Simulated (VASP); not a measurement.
A convergence study with VASP on CsPbCl$_{3}$ (cubic perovskite): a few settings are varied, all else stays as given below, so the limit is that of these other settings. The cell's lengths are 1 % over those of the tabulated start and one atom is moved, so it is off equilibrium.

```
CELL_PARAMETERS angstrom
      5.66610     0.00000     0.00000
      0.00000     5.66610     0.00000
      0.00000     0.00000     5.66610
ATOMIC_POSITIONS crystal
  Cs 0.00000 0.00000 0.00000
  Pb 0.50000 0.50000 0.50000
  Cl 0.50000 0.00000 0.50000
  Cl 0.00000 0.50000 0.50000
  Cl 0.51070 0.50000 0.00000
```

Level of theory: PBE GGA, VASP's PBE PAW potentials (set 64) (plane waves; VASP 6.6.1). The last row used: LREAL = Auto, 600 eV cut-off, 4×4×4 Γ-centred mesh, Gaussian smearing of 0.050 eV, potentials Cs_sv Pb_d Cl.

Unless said otherwise, spin-orbit coupling is left out, though it shifts the bands of the heavy elements here. Gaps are read on the run's mesh, which can miss a band edge.

```
setting                                        E (eV/atom)  pressure (GPa)  largest force (eV/Å)  gap on the mesh (eV)  plane waves
---------------------------------------------  -----------  --------------  --------------------  --------------------  -----------
ENCUT = 300, LREAL = .FALSE., PREC = Normal        -3.5046            0.62                 0.007                 2.078         2176
ENCUT = 400, LREAL = .FALSE., PREC = Normal        -3.5057            0.88                 0.008                 2.078         3362
ENCUT = 500, LREAL = .FALSE., PREC = Normal        -3.5057            0.88                 0.007                 2.079         4645
ENCUT = 600, LREAL = .FALSE., PREC = Normal        -3.5059            0.93                 0.007                 2.079         6091
ENCUT = 500, LREAL = .FALSE., PREC = Accurate      -3.5057            0.88                 0.008                 2.079         4645
ENCUT = 600, LREAL = .FALSE., PREC = Accurate      -3.5059            0.93                 0.008                 2.079         6091
ENCUT = 300, LREAL = Auto, PREC = Normal           -3.5046            0.61                 0.010                 2.079         2176
ENCUT = 400, LREAL = Auto, PREC = Normal           -3.5056            0.83                 0.008                 2.078         3362
ENCUT = 500, LREAL = Auto, PREC = Normal           -3.5062            0.88                 0.007                 2.079         4645
ENCUT = 600, LREAL = Auto, PREC = Normal           -3.5079            0.93                 0.017                 2.079         6091
ENCUT = 300, LREAL = Auto, PREC = Accurate         -3.5049            0.61                 0.007                 2.078         2176
ENCUT = 400, LREAL = Auto, PREC = Accurate             ___            0.88                 0.008                 2.078         3362
ENCUT = 500, LREAL = Auto, PREC = Accurate         -3.5060            0.86                 0.007                 2.079         4645
ENCUT = 600, LREAL = Auto, PREC = Accurate             ___            0.93                 0.008                 2.079         6091
```

**Question.** What belongs in the gaps?

**Answer.** 
- ENCUT = 600, LREAL = Auto, PREC = Accurate, E (eV/atom): -3.5063
- ENCUT = 400, LREAL = Auto, PREC = Accurate, E (eV/atom): -3.5058

Left out are rungs that failed or repeat a setting and relaxations that didn't move; long series are thinned to 24 rows.

The compound is CsPbCl3 in the cubic perovskite structure, the ideal cubic form; the compound distorts at low or room temperature. The cell was not relaxed at this level, it is distorted from the ideal structure.
